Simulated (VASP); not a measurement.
A slab of Ge (6 atoms) lies on a slab of CeO2 (9 atoms), which is stretched in the plane to the upper slab's lattice (strain 0.0458); vacuum lies outside. All atoms relax, but only along the normal: the threefold symmetry of each start lets no atom move sideways, so a placing can't slide to a better one. 2 lateral placings were started. The work of adhesion counts from the two slabs relaxed apart with the same in-plane lattice; bare or polar faces keep loose bonds or charge there, which raises it. These are PBE GGA, VASP's PBE PAW potentials (set 64) (plane waves; VASP) values and carry that method's errors. Numerical set-up: PREC = Normal, LREAL = Auto, 450 eV cut-off, 7×7×1 Γ-centred mesh, first-order Methfessel-Paxton smearing of 0.10 eV (Gaussian of 0.05 eV for the CeO2 slab alone), potentials O Ce Ge.

The placing of lowest energy ends as:

```
CeGe2O2
1.0
    4.00081     0.00000     0.00000
   -2.00041     3.46480     0.00000
    0.00000     0.00000    32.25862
O Ce Ge
6 3 6
Direct
  0.66667   0.33333   0.23565
  0.33333   0.66667   0.32747
  0.00000   0.00000   0.28106
  0.00000   0.00000   0.42538
  0.66667   0.33333   0.37653
  0.33333   0.66667   0.47798
  0.33333   0.66667   0.25693
  0.00000   0.00000   0.34995
  0.66667   0.33333   0.44361
  0.00000   0.00000   0.56339
  0.33333   0.66667   0.53637
  0.66667   0.33333   0.66819
  0.00000   0.00000   0.64113
  0.33333   0.66667   0.77323
  0.66667   0.33333   0.74633
```

Task: Give the work of adhesion of this placing, and how much the placing matters.

Result: 1.20 J/m²; the other placing, held sideways by symmetry, binds by 1.06 J/m² less. This is a chemically bonded contact.
| placing | work of adhesion (J/m²) | distance between the slabs (Å) | work function on the Ge side (eV) | on the CeO2 side (eV) |
|---|---|---|---|---|
| 1 | 0.15 | 2.23 | 4.77 | 4.75 |
| 2 | 1.20 | 1.88 | 4.82 | 4.22 |

Runs of the series that failed, ran out of time, didn't relax or are held back are left out.

The runs are not spin-polarised, so no magnetic state was tried, and they put no Hubbard U on the Ce 4f states, so plain PBE spreads out any electrons that enter them.
